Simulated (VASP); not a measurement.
Computed with PBE GGA with D4 dispersion, VASP's PBE PAW potentials (set 64) (plane waves; VASP 6.6.1).

VASP input:

POSCAR:
```
PtTe2
1.0
  2.0674934211  -3.5810032579   0.0000000000
  2.0674934211   3.5810032579   0.0000000000
  0.0000000000   0.0000000000   5.1693202655
Te Pt
2 1
Cartesian
  2.0674934211   1.1936701400   1.3805298917
  2.0674934211  -1.1936701400   3.7887903738
  2.0674934211   3.5810032579   5.1693202655
```

**KPOINTS**
```
Automatic mesh
0
Gamma
9 9 6
0 0 0
```

**INCAR**
```
SYSTEM = PtTe2
PREC = Accurate
ENCUT = 520
EDIFF = 1E-7
NELM = 100
ALGO = Normal
LREAL = .FALSE.
LASPH = .TRUE.
ISMEAR = 1
SIGMA = 0.1
GGA = PE
IVDW = 13
LMAXMIX = 6
LWAVE = .FALSE.
LCHARG = .FALSE.
ISIF = 4
IBRION = 2
NSW = 30
EDIFFG = -0.01
```

POTCAR, in this order: Te Pt (PBE.64 set). Program: vasp_std.

What VASP printed:

### OSZICAR
```
       N       E                     dE             d eps       ncg     rms          rms(c)
DAV:   1     0.108456149787E+03    0.10846E+03   -0.92859E+03  1860   0.124E+03
DAV:   2    -0.930554312694E+01   -0.11776E+03   -0.11476E+03  2365   0.213E+02
DAV:   3    -0.138252395686E+02   -0.45197E+01   -0.44566E+01  2273   0.449E+01
DAV:   4    -0.138850724814E+02   -0.59833E-01   -0.59819E-01  2483   0.557E+00
DAV:   5    -0.138858066229E+02   -0.73414E-03   -0.73414E-03  2329   0.515E-01    0.119E+01
DAV:   6    -0.136736852587E+02    0.21212E+00   -0.24348E+00  1902   0.140E+01    0.800E+00
DAV:   7    -0.135571908599E+02    0.11649E+00   -0.60926E-01  1874   0.785E+00    0.364E+00
DAV:   8    -0.135376390705E+02    0.19552E-01   -0.76119E-02  1986   0.219E+00    0.999E-01
DAV:   9    -0.135355778813E+02    0.20612E-02   -0.89373E-03  2105   0.871E-01    0.543E-01
DAV:  10    -0.135356397500E+02   -0.61869E-04   -0.14655E-03  2133   0.264E-01    0.845E-02
DAV:  11    -0.135355825411E+02    0.57209E-04   -0.36917E-04  2133   0.167E-01    0.319E-02
DAV:  12    -0.135355865823E+02   -0.40412E-05   -0.25443E-05  2077   0.405E-02    0.417E-02
DAV:  13    -0.135355869864E+02   -0.40412E-06   -0.38090E-06  2070   0.146E-02    0.740E-03
DAV:  14    -0.135355859886E+02    0.99779E-06   -0.33765E-06  2091   0.173E-02    0.233E-03
DAV:  15    -0.135355860915E+02   -0.10293E-06   -0.26012E-07  1935   0.339E-03    0.649E-04
DAV:  16    -0.135355860823E+02    0.92409E-08   -0.68977E-09  1035   0.614E-04
   1 F= -.15247553E+02 E0= -.15247525E+02  d E =-.152476E+02
       N       E                     dE             d eps       ncg     rms          rms(c)
DAV:   1    -0.135604096208E+02   -0.24824E-01   -0.11308E+00  1902   0.685E+00    0.807E-01
DAV:   2    -0.135593443753E+02    0.10652E-02   -0.32437E-02  2042   0.123E+00    0.325E-01
DAV:   3    -0.135584755087E+02    0.86887E-03   -0.13936E-03  2461   0.290E-01    0.192E-01
DAV:   4    -0.135581986770E+02    0.27683E-03   -0.85210E-04  2049   0.216E-01    0.816E-02
DAV:   5    -0.135581990119E+02   -0.33489E-06   -0.12022E-04  1986   0.930E-02    0.281E-02
DAV:   6    -0.135582016295E+02   -0.26176E-05   -0.12005E-05  2177   0.278E-02    0.116E-02
DAV:   7    -0.135582019594E+02   -0.32991E-06   -0.99974E-07  2077   0.793E-03    0.132E-03
DAV:   8    -0.135582019088E+02    0.50597E-07   -0.65106E-08  1070   0.207E-03
   2 F= -.15268820E+02 E0= -.15268656E+02  d E =-.212674E-01
       N       E                     dE             d eps       ncg     rms          rms(c)
DAV:   1    -0.135734098449E+02   -0.15208E-01   -0.15388E+00  1888   0.796E+00    0.998E-01
DAV:   2    -0.135717327150E+02    0.16771E-02   -0.44304E-02  2042   0.146E+00    0.382E-01
DAV:   3    -0.135705460761E+02    0.11866E-02   -0.19796E-03  2441   0.349E-01    0.222E-01
DAV:   4    -0.135701562373E+02    0.38984E-03   -0.12351E-03  2070   0.259E-01    0.106E-01
DAV:   5    -0.135701535013E+02    0.27359E-05   -0.17607E-04  1965   0.115E-01    0.344E-02
DAV:   6    -0.135701572431E+02   -0.37418E-05   -0.17691E-05  2192   0.331E-02    0.147E-02
DAV:   7    -0.135701576905E+02   -0.44743E-06   -0.14824E-06  2049   0.960E-03    0.189E-03
DAV:   8    -0.135701576669E+02    0.23601E-07   -0.85642E-08  1182   0.233E-03
   3 F= -.15279059E+02 E0= -.15278779E+02  d E =-.315066E-01
       N       E                     dE             d eps       ncg     rms          rms(c)
DAV:   1    -0.135707659569E+02   -0.60827E-03   -0.43144E-02  1895   0.133E+00    0.170E-01
DAV:   2    -0.135707104438E+02    0.55513E-04   -0.12465E-03  2014   0.247E-01    0.631E-02
DAV:   3    -0.135706781066E+02    0.32337E-04   -0.60726E-05  2468   0.616E-02    0.367E-02
DAV:   4    -0.135706692088E+02    0.88978E-05   -0.35287E-05  2028   0.437E-02    0.190E-02
DAV:   5    -0.135706694536E+02   -0.24471E-06   -0.54427E-06  2014   0.206E-02    0.580E-03
DAV:   6    -0.135706698541E+02   -0.40053E-06   -0.53801E-07  2098   0.575E-03    0.248E-03
DAV:   7    -0.135706699240E+02   -0.69907E-07   -0.41518E-08  1000   0.169E-03
   4 F= -.15279276E+02 E0= -.15278993E+02  d E =-.317236E-01
       N       E                     dE             d eps       ncg     rms          rms(c)
DAV:   1    -0.135719487159E+02   -0.12789E-02   -0.53193E-02  1902   0.166E+00    0.181E-01
DAV:   2    -0.135712257059E+02    0.72301E-03   -0.21325E-03  2084   0.367E-01    0.112E-01
DAV:   3    -0.135710846718E+02    0.14103E-03   -0.34313E-04  2161   0.165E-01    0.473E-02
DAV:   4    -0.135710387517E+02    0.45920E-04   -0.14120E-04  2168   0.880E-02    0.332E-02
DAV:   5    -0.135710381916E+02    0.56013E-06   -0.13495E-05  1993   0.274E-02    0.656E-03
DAV:   6    -0.135710382935E+02   -0.10192E-06   -0.10720E-06  2319   0.864E-03    0.400E-03
DAV:   7    -0.135710384221E+02   -0.12859E-06   -0.20235E-07  1387   0.400E-03    0.120E-03
DAV:   8    -0.135710384441E+02   -0.22020E-07   -0.14541E-08   951   0.991E-04
   5 F= -.15279719E+02 E0= -.15279449E+02  d E =-.442279E-03
       N       E                     dE             d eps       ncg     rms          rms(c)
DAV:   1    -0.135719477328E+02   -0.90931E-03   -0.57867E-02  1902   0.173E+00    0.189E-01
DAV:   2    -0.135711631019E+02    0.78463E-03   -0.23045E-03  2084   0.382E-01    0.115E-01
DAV:   3    -0.135710102667E+02    0.15284E-03   -0.37071E-04  2147   0.172E-01    0.491E-02
DAV:   4    -0.135709608406E+02    0.49426E-04   -0.15121E-04  2168   0.913E-02    0.341E-02
DAV:   5    -0.135709602239E+02    0.61677E-06   -0.14580E-05  1986   0.284E-02    0.682E-03
DAV:   6    -0.135709603309E+02   -0.10705E-06   -0.11452E-06  2319   0.895E-03    0.415E-03
DAV:   7    -0.135709604666E+02   -0.13574E-06   -0.21989E-07  1394   0.417E-03    0.123E-03
DAV:   8    -0.135709604905E+02   -0.23897E-07   -0.15826E-08   951   0.103E-03
   6 F= -.15279736E+02 E0= -.15279485E+02  d E =-.460031E-03
       N       E                     dE             d eps       ncg     rms          rms(c)
DAV:   1    -0.135712676674E+02   -0.30720E-03   -0.12531E-02  1902   0.806E-01    0.873E-02
DAV:   2    -0.135710997079E+02    0.16796E-03   -0.49002E-04  2084   0.176E-01    0.529E-02
DAV:   3    -0.135710664191E+02    0.33289E-04   -0.80121E-05  2161   0.799E-02    0.226E-02
DAV:   4    -0.135710559095E+02    0.10510E-04   -0.32325E-05  2168   0.424E-02    0.157E-02
DAV:   5    -0.135710557824E+02    0.12703E-06   -0.31536E-06  1979   0.132E-02    0.317E-03
DAV:   6    -0.135710557822E+02    0.23419E-09   -0.22933E-07  1455   0.411E-03
   7 F= -.15279786E+02 E0= -.15279525E+02  d E =-.509199E-03
```

**OUTCAR**
```
------------------------ aborting loop because EDIFF is reached ----------------------------------------
  Edisp (eV):   -1.70873
  FORCE on cell =-STRESS in cart. coord.  units (eV):
  Direction    XX          YY          ZZ          XY          YZ          ZX
  --------------------------------------------------------------------------------------
  Total      -1.50817    -1.50817    -1.50685    -0.00000    -0.00000    -0.00000
  in kB     -31.56819   -31.56818   -31.54052    -0.00000    -0.00000    -0.00000
  external pressure =      -31.56 kB  Pullay stress =        0.00 kB
  volume of cell :       76.54
      direct lattice vectors                 reciprocal lattice vectors
     2.042758230 -3.538160772  0.000000000     0.244767096 -0.141316360  0.000000000
     2.042758230  3.538160772 -0.000000000     0.244767096  0.141316360 -0.000000000
    -0.000000000  0.000000000  5.295265744     0.000000000  0.000000000  0.188847935
  FREE ENERGIE OF THE ION-ELECTRON SYSTEM (eV)
  ---------------------------------------------------
  free  energy   TOTEN  =       -15.2797856191 eV

  energy  without entropy=      -15.2790037552  energy(sigma->0) =      -15.27952500

 reached required accuracy - stopping structural energy minimisation
```
(Selected blocks of OUTCAR.)

### CONTCAR
```
PtTe2
   1.00000000000000
     2.0427582301863425   -3.5381607715904391    0.0000000000000000
     2.0427582301863425    3.5381607715904391   -0.0000000000000000
    -0.0000000000000000    0.0000000000000001    5.2952657438957180
  Te              Pt
     2     1
Direct
     0.3333330000000032    0.6666669999999968    0.2575619163493655
     0.6666669999999968    0.3333330000000032    0.7424380836506345
     0.0000000000000000    0.0000000000000000    0.0000000000000000
```

The compound is PtTe2 in the 1T layered structure. This cell is one point of a volume scan, at 1.06 of the reference volume. Symmetry was kept, so distortions that lower it aren't found.
